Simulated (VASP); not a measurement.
VASP runs on PmSe (space group Fm-3m) share one base input (PBE GGA, plane waves, VASP's PBE PAW potentials (set 64)) and change the settings named in each case.

File KPOINTS:
```
Automatic mesh
0
Gamma
10 10 10
0 0 0
```

### POSCAR
```
PmSe
1
    0.0000000000     2.9605400000     2.9605400000
    2.9605400000     0.0000000000     2.9605400000
    2.9605400000     2.9605400000     0.0000000000
Pm Se
1 1
Direct
  0.0000000000   0.0000000000   0.0000000000
  0.5000000000   0.5000000000   0.5000000000
```

INCAR:
```
SYSTEM = PmSe
PREC = Accurate; ENCUT = 400; LREAL = .FALSE.
LASPH = .TRUE.
EDIFF = 1E-6; NELM = 100; ALGO = Normal
LMAXMIX = 6
ISMEAR = 1; SIGMA = 0.1
GGA = PE
ISIF = 2
LWAVE = .FALSE.; LCHARG = .FALSE.
```

POTCAR, in this order: Pm_3 Se (PBE.64 set). Program: vasp_std.

```tsv
change	E (eV/atom)	P (GPa)	−TS (eV)	electronic steps
base run	-5.9214	0.41	-0.0004	10
NBANDS = 9	-5.9194	0.48	0.0000	34
NBANDS = 10	-5.9206	0.44	-0.0004	21
NBANDS = 16	-5.9214	0.42	-0.0004	12
NBANDS = 24	-5.9214	0.42	-0.0004	13
```
 The 4f electrons are frozen in the core of the lanthanide potential, so 4f levels, which can set the real gap, and their magnetism are missing.

The structure comes from a computed database's PmSe entry (Fm-3m); how it stands against other phases isn't given here. The cell was not relaxed at this level. The electron count is odd and the run is not spin-polarised, which forces a metal.
